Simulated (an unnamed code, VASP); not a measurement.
# Al3As3H8 (AlAs wire along [110], 6 atoms a period, H-terminated): VASP beside the unnamed code, part 2 of 2

Aim: how closely do two programs agree when they are given the same cell, functional and k mesh? Of the first pair: The structure shown is the start of the unnamed-code relaxation below; VASP solves that cell, so the two are compared at the walk's first step.

VASP 6.6.1 and the unnamed code.

So far: Starting point; the unnamed code: relaxation, PBE.

## Step 3: VASP: single point, PBE, start cell, pair 1

Level of this step: PBE; plane waves and PAW (H, Al, As) (VASP).

The same cell, functional, mesh and smearing now go to VASP, with its own data sets.

Lines of VASP's logs that name or quote its potential files are left out.

The input, INCAR:

```
SYSTEM = Al3As3H8
PREC = Accurate
ENCUT = 400
EDIFF = 1E-06
NELM = 120
ISMEAR = -1
SIGMA = 0.05
LREAL = .FALSE.
ALGO = Normal
GGA = PE
NBANDS = 30
LORBIT = 11
LWAVE = .FALSE.
LCHARG = .FALSE.
ISIF = 2
LASPH = .TRUE.
GGA_COMPAT = .FALSE.
EFERMI = MIDGAP
KPAR = 4
```

The input, POSCAR:

```
Al3As3H8
1.0
   12.8990000000      0.0000000000      0.0000000000
    0.0000000000     13.4160000000      0.0000000000
    0.0000000000      0.0000000000      4.0517220000
H Al As
8 3 3
Direct
    0.3737462594      0.2534287417      0.0000000000
    0.7364007287      0.4999821482      0.1836160033
    0.2635863245      0.4999821482      0.3123536116
    0.6244504225      0.7453183512      0.5000000000
    0.6244504225      0.2546459451      0.5000000000
    0.2635863245      0.4999821482      0.6876463884
    0.7364007287      0.4999821482      0.8163839967
    0.3737462594      0.7465355545      0.0000000000
    0.4440183735      0.3489788312      0.0000000000
    0.6661286146      0.4999821482      0.5000000000
    0.4440183735      0.6509854651      0.0000000000
    0.5550734941      0.6509854651      0.5000000000
    0.5550734941      0.3489788312      0.5000000000
    0.3329632530      0.4999821482      0.0000000000
```

The input, KPOINTS:

```
Automatic mesh
0
Gamma
1 1 20
0 0 0
```

Potentials, in the order of the species: H, Al and As (PBE family, release 64).

Started as:

```
$ mpirun -np 4 vasp_std
```

Numbers of over 12 decimals in the logs are rounded to 6 here.

The program printed:

```text
[banner, memory and clock lines left out]
running    4 mpi-ranks, on    1 nodes
 distrk:  each k-point on    1 cores,    4 groups
 distr:  one band on    1 cores,    1 groups

 POSCAR found type information on POSCAR H AlAs
 POSCAR found :  3 types and      14 ions
 LDA part: xc-table for (Slater+PW92), standard interpolation
 POSCAR, INCAR and KPOINTS ok, starting setup
 FFT: planning ... GRIDC
 FFT: planning ... GRID_SOFT
 FFT: planning ... GRID
 WAVECAR not read
 entering main loop
       N       E                     dE             d eps       ncg     rms          rms(c)
DAV:   1     0.129780820011E+03    0.12978E+03   -0.77752E+03   660   0.582E+02
DAV:   2    -0.336906950500E+02   -0.16347E+03   -0.15565E+03  1020   0.124E+02
DAV:   3    -0.538229457701E+02   -0.20132E+02   -0.19985E+02   842   0.475E+01
DAV:   4    -0.544369112050E+02   -0.61397E+00   -0.61317E+00   874   0.980E+00
DAV:   5    -0.544533601801E+02   -0.16449E-01   -0.16447E-01   866   0.162E+00    0.104E+01
DAV:   6    -0.518179952489E+02    0.26354E+01   -0.11718E+00   860   0.569E+00    0.582E+00
DAV:   7    -0.507270709728E+02    0.10909E+01   -0.40037E+00   856   0.860E+00    0.222E+00
DAV:   8    -0.507107181122E+02    0.16353E-01   -0.75959E-01   794   0.358E+00    0.138E+00
DAV:   9    -0.506986708947E+02    0.12047E-01   -0.99205E-02   826   0.131E+00    0.719E-01
DAV:  10    -0.506648089246E+02    0.33862E-01   -0.42027E-02   862   0.936E-01    0.334E-01
DAV:  11    -0.506623474310E+02    0.24615E-02   -0.69205E-03   836   0.336E-01    0.142E-01
DAV:  12    -0.506673044597E+02   -0.49570E-02   -0.30983E-03   820   0.269E-01    0.326E-01
DAV:  13    -0.506673306602E+02   -0.26201E-04   -0.30365E-03   764   0.237E-01    0.527E-02
DAV:  14    -0.506704483830E+02   -0.31177E-02   -0.21058E-03   794   0.145E-01    0.115E-01
DAV:  15    -0.506712083060E+02   -0.75992E-03   -0.83763E-04   846   0.122E-01    0.417E-02
DAV:  16    -0.506716097399E+02   -0.40143E-03   -0.15055E-04   860   0.523E-02    0.966E-03
DAV:  17    -0.506723380946E+02   -0.72835E-03   -0.94289E-05   830   0.302E-02    0.729E-03
DAV:  18    -0.506725236971E+02   -0.18560E-03   -0.17825E-05   874   0.135E-02    0.781E-03
DAV:  19    -0.506727338827E+02   -0.21019E-03   -0.23211E-05   850   0.134E-02    0.289E-03
DAV:  20    -0.506728126880E+02   -0.78805E-04   -0.10832E-05   870   0.752E-03    0.143E-03
DAV:  21    -0.506728402319E+02   -0.27544E-04   -0.44265E-06   788   0.429E-03    0.114E-03
DAV:  22    -0.506728416313E+02   -0.13994E-05   -0.18379E-07   722   0.141E-03    0.446E-04
DAV:  23    -0.506728428696E+02   -0.12383E-05   -0.17300E-07   592   0.109E-03    0.404E-04
DAV:  24    -0.506728430485E+02   -0.17888E-06   -0.22411E-08   664   0.569E-04
   1 F= -.50672843E+02 E0= -.50663962E+02  d E =-.177614E-01
```

From OUTCAR (step 3):

```text
ion  position               nearest neighbor table
   1  0.374  0.253  0.000-   9 1.57
   2  0.736  0.500  0.184-  10 1.57
   3  0.264  0.500  0.312-  14 1.55
   4  0.624  0.745  0.500-  12 1.55
   5  0.624  0.255  0.500-  13 1.55
   6  0.264  0.500  0.688-  14 1.55
   7  0.736  0.500  0.816-  10 1.57
   8  0.374  0.747  0.000-  11 1.57
   9  0.444  0.349  0.000-   1 1.57  14 2.48  13 2.48  13 2.48
  10  0.666  0.500  0.500-   2 1.57   7 1.57  12 2.48  13 2.48
  11  0.444  0.651  0.000-   8 1.57  14 2.48  12 2.48  12 2.48
  12  0.555  0.651  0.500-   4 1.55  10 2.48  11 2.48  11 2.48
  13  0.555  0.349  0.500-   5 1.55  10 2.48   9 2.48   9 2.48
  14  0.333  0.500  0.000-   3 1.55   6 1.55  11 2.48   9 2.48

  LATTYP: Found a simple orthorhombic cell.
 ALAT       =     4.0517220000
 B/A-ratio  =     3.1835846586
 C/A-ratio  =     3.3111847259

 Subroutine GETGRP returns: Found  4 space group operations
 (whereof  2 operations were pure point group operations)

The static configuration has the point symmetry C_1h.
 The point group associated with its full space group is C_2v.

 Found     11 irreducible k-points:

   k-points           NKPTS =     11   k-points in BZ     NKDIM =     11   number of bands    NBANDS=     30

   dimension x,y,z NGX =    84 NGY =   90 NGZ =   28
   dimension x,y,z NGXF=   168 NGYF=  180 NGZF=   56

   ENCUT  =  400.0 eV  29.40 Ry    5.42 a.u.  21.04 21.88  6.61*2*pi/ulx,y,z

   NELECT =      32.0000    total number of electrons

 k-points in reciprocal lattice and weights: Automatic mesh
   0.00000000  0.00000000  0.00000000       0.050
   0.00000000  0.00000000  0.05000000       0.100
   0.00000000  0.00000000  0.10000000       0.100
   0.00000000  0.00000000  0.15000000       0.100
   0.00000000  0.00000000  0.20000000       0.100
   0.00000000  0.00000000  0.25000000       0.100
   0.00000000  0.00000000  0.30000000       0.100
   0.00000000  0.00000000  0.35000000       0.100
   0.00000000  0.00000000  0.40000000       0.100
   0.00000000  0.00000000  0.45000000       0.100
   0.00000000  0.00000000  0.50000000       0.050

 average (electrostatic) potential at core
       1 -37.7076       2 -37.3330       3 -41.4698       4 -40.6161       5 -40.6161
       6 -41.4698       7 -37.3330       8 -37.7076       9 -82.9621      10 -81.5296
      11 -82.9621      12 -57.0328      13 -57.0328      14 -58.1491

 E-fermi :  -1.9698

 k-point     1 :       0.0000    0.0000    0.0000
  band No.  band energies     occupation
    ...
     13      -4.4025      2.00000
     14      -4.3261      2.00000
     15      -4.1464      2.00000
     16      -2.0021      1.31214
     17      -1.9470      0.77634
     18      -0.5404      0.00000
     19      -0.4194      0.00000
     20       0.0408      0.00000
     21       0.3610      0.00000
     22       0.4831      0.00000
    ...

 k-point     2 :       0.0000    0.0000    0.0500
  band No.  band energies     occupation
    ...
     12      -4.5120      2.00000
     13      -4.4642      2.00000
     14      -4.3595      2.00000
     15      -4.2239      2.00000
     16      -2.0322      1.55446
     17      -1.8983      0.38661
     18      -0.3938      0.00000
     19      -0.2933      0.00000
     20       0.0432      0.00000
     21       0.3841      0.00000
    ...

 k-point     3 :       0.0000    0.0000    0.1000
  band No.  band energies     occupation
    ...
     12      -4.7697      2.00000
     13      -4.5745      2.00000
     14      -4.5094      2.00000
     15      -4.2904      2.00000
     16      -2.2441      1.99175
     17      -1.6379      0.00262
     18      -0.0649      0.00000
     19      -0.0102      0.00000
     20       0.0539      0.00000
     21       0.4642      0.00000
    ...

  Total        0.6231302      0.8294033      5.5316047      0.0000000      0.0000000      0.0000000
  in kB        1.4238711      1.8952111     12.6398811      0.0000000      0.0000000      0.0000000
  external PRESSURE =       5.3196544 kB  Pullay stress =       0.0000000 kB

  energy-cutoff  :      400.00
  volume of cell :      701.16
      direct lattice vectors                 reciprocal lattice vectors
    12.899000000  0.000000000  0.000000000     0.077525390  0.000000000  0.000000000
     0.000000000 13.416000000  0.000000000     0.000000000  0.074537865  0.000000000
     0.000000000  0.000000000  4.051722000     0.000000000  0.000000000  0.246808641

 POSITION                                       TOTAL-FORCE (eV/Angst)
 -----------------------------------------------------------------------------------
      4.82095      3.40000      0.00000        -0.311930     -0.223076      0.000000
      9.49883      6.70776      0.74396         0.074332      0.000000      0.005357
      3.40000      6.70776      1.26557        -0.073790      0.000000     -0.367852
      8.05479      9.99919      2.02586        -0.347434     -0.391358      0.000000
      8.05479      3.41633      2.02586        -0.347434      0.391358      0.000000
      3.40000      6.70776      2.78615        -0.073790      0.000000      0.367852
      9.49883      6.70776      3.30776         0.074332      0.000000     -0.005357
      4.82095     10.01552      0.00000        -0.311930      0.223076      0.000000
      5.72739      4.68190      0.00000         0.171155     -1.050423      0.000000
      8.59239      6.70776      2.02586         0.857971      0.000000      0.000000
      5.72739      8.73362      0.00000         0.171155      1.050423      0.000000
      7.15989      8.73362      2.02586        -0.174248     -0.470174      0.000000
      7.15989      4.68190      2.02586        -0.174248      0.470174      0.000000
      4.29489      6.70776      0.00000         0.465858      0.000000      0.000000
 -----------------------------------------------------------------------------------
    total drift:                               -0.000762     -0.000001     -0.000001

  FREE ENERGIE OF THE ION-ELECTRON SYSTEM (eV)
  ---------------------------------------------------
  free  energy   TOTEN  =       -50.6728430485 eV

  energy  without entropy=      -50.6550816044  energy(sigma->0) =      -50.66396233

 total charge
# of ion       s       p       d       tot
------------------------------------------
    1        0.560   0.007   0.000   0.567
    2        0.557   0.011   0.000   0.567
    3        0.519   0.018   0.000   0.538
    4        0.510   0.015   0.000   0.525
    5        0.510   0.015   0.000   0.525
    6        0.519   0.018   0.000   0.538
    7        0.557   0.011   0.000   0.567
    8        0.560   0.007   0.000   0.567
    9        0.409   0.398   0.000   0.807
   10        0.433   0.433   0.000   0.866
   11        0.409   0.398   0.000   0.807
   12        1.179   1.674   0.035   2.887
   13        1.179   1.674   0.035   2.887
   14        1.190   1.664   0.049   2.903
--------------------------------------------------
tot          9.092   6.343   0.119  15.554

[... 3 further parts left out ...]
```

The gap is under twice the smearing width, so the edge states are partly filled and the run can't tell a small gap from a semimetal.

## Step 4: Side by side

Known differences besides the potentials themselves: the data sets hold 62 valence electrons in the unnamed code (on its PAW soft_1 files) and 32 in VASP; the cutoff is 420 eV in the unnamed code and 400 eV in VASP. Total energies have different zeros and are not compared.

Forces on 8 of the 14 atoms, those with the largest forces and the largest differences (eV/Å; atoms numbered as in POSCAR):

| atom | unnamed code x, y, z | VASP x, y, z |
| --- | --- | --- |
| H4 | -0.392, -0.454, 0.000 | -0.347, -0.391, 0.000 |
| H5 | -0.392, 0.454, 0.000 | -0.347, 0.391, 0.000 |
| Al9 | 0.176, -1.053, 0.000 | 0.171, -1.050, 0.000 |
| Al10 | 0.860, 0.000, 0.000 | 0.858, 0.000, 0.000 |
| Al11 | 0.176, 1.053, 0.000 | 0.171, 1.050, 0.000 |
| As12 | -0.139, -0.411, 0.000 | -0.174, -0.470, 0.000 |
| As13 | -0.139, 0.411, 0.000 | -0.174, 0.470, 0.000 |
| As14 | 0.387, 0.000, 0.000 | 0.466, 0.000, 0.000 |

The forces differ by 30 meV/Å r.m.s., which is 8.8 % of the r.m.s. force of 0.340 eV/Å (both taken over all components).

## Step 5: Further runs

Further runs change the set-up of one program: the unnamed code's method, potentials or start, or VASP's data sets, cutoff or form of LDA. The table gives that difference for each run.

| run | r.m.s. force difference (meV/Å) |
| --- | --- |
| as above | 30 |
| VASP with the data sets H, Al and As_d and a cutoff of 520 eV | 14 |

## Step 6: unnamed code: relaxation, PBE

This run makes the geometry at which the two programs are then compared. The cell compared in this pair holds 749.44 Å³, against 701.16 Å³ for the pair before.

The structure compared here is the end of the unnamed-code relaxation.

This is the run of step 2 again, met here at its other cell.

## Step 7: VASP: single point, PBE, cell relaxed in part, pair 2

The same cell, functional, mesh and smearing now go to VASP, with its own data sets.

Edit INCAR of step 3 so:

```diff
@@ -2,3 +2,3 @@
 PREC = Accurate
-ENCUT = 400
+ENCUT = 500
 EDIFF = 1E-06
```

The input, POSCAR:

```
Al3As3H8
1.0
   12.8990000000      0.0000000000      0.0000000000
    0.0000000000     13.4160000000      0.0000000000
    0.0000000000      0.0000000000      4.3306738734
H Al As
8 3 3
Direct
    0.3682394594      0.2417806922      0.0000000000
    0.7403043121      0.4999821530      0.1901090161
    0.2714441598      0.4999821530      0.2603204647
    0.6118792465      0.7356294204      0.5000000000
    0.6118792465      0.2643348855      0.5000000000
    0.2714441598      0.4999821530      0.7396795353
    0.7403043121      0.4999821530      0.8098909839
    0.3682394594      0.7581836138      0.0000000000
    0.4452122490      0.3343706410      0.0000000000
    0.6777478084      0.4999821530      0.5000000000
    0.4452122490      0.6655936649      0.0000000000
    0.5457466612      0.6415148450      0.5000000000
    0.5457466612      0.3584494609      0.5000000000
    0.3502430007      0.4999821530      0.0000000000
```

KPOINTS is that of step 3.

Started as:

```
$ mpirun -np 4 vasp_std
```

The program printed:

```text
[... set-up lines as in an earlier step ...]
 entering main loop
       N       E                     dE             d eps       ncg     rms          rms(c)
DAV:   1     0.142437809937E+03    0.14244E+03   -0.84938E+03   660   0.687E+02
DAV:   2    -0.308877514942E+02   -0.17333E+03   -0.16419E+03   994   0.126E+02
DAV:   3    -0.542508917417E+02   -0.23363E+02   -0.23181E+02   868   0.510E+01
DAV:   4    -0.550088172091E+02   -0.75793E+00   -0.75682E+00   872   0.109E+01
[...]
DAV:  20    -0.516668787364E+02   -0.58129E-05   -0.48757E-07   704   0.223E-03    0.103E-03
DAV:  21    -0.516668813396E+02   -0.26031E-05   -0.31059E-07   650   0.151E-03    0.268E-04
DAV:  22    -0.516668816762E+02   -0.33657E-06   -0.43588E-08   704   0.632E-04
   1 F= -.51666882E+02 E0= -.51666882E+02  d E =-.484934E-07
```

Parts of OUTCAR (step 7):

```text
  Total        0.0641757      0.1214273      0.1660264      0.0000000      0.0000000      0.0000000
  in kB        0.1371977      0.2595927      0.3549386      0.0000000      0.0000000      0.0000000
  external PRESSURE =       0.2505763 kB  Pullay stress =       0.0000000 kB

 POSITION                                       TOTAL-FORCE (eV/Angst)
 -----------------------------------------------------------------------------------
      4.74992      3.24373      0.00000        -0.003288     -0.001694      0.000000
      9.54919      6.70776      0.82330        -0.000810      0.000000     -0.001413
      3.50136      6.70776      1.12736        -0.054392      0.000000      0.056478
      7.89263      9.86920      2.16534         0.047318      0.065925      0.000000
      7.89263      3.54632      2.16534         0.047318     -0.065925      0.000000
      3.50136      6.70776      3.20331        -0.054392      0.000000     -0.056478
      9.54919      6.70776      3.50737        -0.000810      0.000000      0.001413
      4.74992     10.17179      0.00000        -0.003288      0.001694      0.000000
      5.74279      4.48592      0.00000        -0.004440     -0.006476      0.000000
      8.74227      6.70776      2.16534         0.004391      0.000000      0.000000
      5.74279      8.92960      0.00000        -0.004440      0.006476      0.000000
      7.03959      8.60656      2.16534        -0.037089     -0.060627      0.000000
      7.03959      4.80896      2.16534        -0.037089      0.060627      0.000000
      4.51778      6.70776      0.00000         0.101011      0.000000      0.000000
 -----------------------------------------------------------------------------------
    total drift:                               -0.000128     -0.000000      0.000000

  FREE ENERGIE OF THE ION-ELECTRON SYSTEM (eV)
  ---------------------------------------------------
  free  energy   TOTEN  =       -51.6668816762 eV

  energy  without entropy=      -51.6668816277  energy(sigma->0) =      -51.66688165

[... 1 part as in an earlier step ...]

[... 2 further parts left out ...]
[key lines of the parts left out:]
E-fermi :  -2.1157
```

## Step 8: Side by side

What differs besides the data sets and the points named for the pairs above, as far as they apply: the data sets hold 62 valence electrons in the unnamed code (on its PAW soft_1 files) and 32 in VASP; the cutoff is 420 eV in the unnamed code and 500 eV in VASP; the unnamed code's pressure holds a Pulay correction, VASP's none. Total energies have different zeros and are not compared.

Both answers:

| quantity | unnamed code | VASP | difference |
| --- | --- | --- | --- |
| pressure (GPa) | 0.01 | 0.03 | -0.02 |
| gap on the k mesh (eV) | 1.550 | 1.545 | +0.005 |

Forces on 7 of the 14 atoms, those with the largest forces and the largest differences (eV/Å; atoms numbered as in POSCAR):

| atom | unnamed code x, y, z | VASP x, y, z |
| --- | --- | --- |
| H3 | 0.002, 0.000, -0.004 | -0.054, 0.000, 0.056 |
| H4 | 0.002, -0.001, 0.000 | 0.047, 0.066, 0.000 |
| H5 | 0.002, 0.001, 0.000 | 0.047, -0.066, 0.000 |
| H6 | 0.002, 0.000, 0.004 | -0.054, 0.000, -0.056 |
| As12 | -0.002, 0.004, 0.000 | -0.037, -0.061, 0.000 |
| As13 | -0.002, -0.004, 0.000 | -0.037, 0.061, 0.000 |
| As14 | -0.006, 0.000, 0.000 | 0.101, 0.000, 0.000 |

The forces differ by 34 meV/Å r.m.s., where the r.m.s. force is 0.002 eV/Å in the unnamed code and 0.033 eV/Å in VASP: the atoms lie near their places of rest in the unnamed code, so a percentage would say little (all taken over all components). A gap on the mesh is an upper bound, since the band edges may lie between its points.

## Step 9: Summary of results

```json
{"r.m.s. force difference (single point, PBE, start cell, pair 1)": "8.8 % of the r.m.s. force", "r.m.s. force difference (single point, PBE, cell relaxed in part, pair 2)": "34 meV/Å"}
```

**Reading.** The r.m.s. force difference is 8.8 % of the r.m.s. force (single point, PBE, start cell, pair 1), beyond the 3 % picked in this series as the mark of a large difference. The data sets hold unlike numbers of valence electrons (62 in the unnamed code and 32 in VASP), so part of the differences may come from the potentials. Single point, PBE, start cell, pair 1, VASP with the data sets H, Al and As_d and a cutoff of 520 eV: r.m.s. force difference goes from 30 to 14 meV/Å. What causes the difference of the single point, PBE, cell relaxed in part, pair 2 pair stays open here. How closely two codes agree says nothing of how well the functional describes the real material.

[Lines on the potential files, build, host, timing and source positions are cut from VASP's logs without a mark.]

[Logs are printed without paths, hosts, clocks, repeated set-up lines and the standing remarks that a program may print on its own settings, such as how far it seeks lower states.]

[Hosts, paths, dates, database ids (printed as entryN), source tags and the programs' standing remarks are cut or masked in the printed files.]

[VASP runs that did not converge can be left out without a line of their own.]
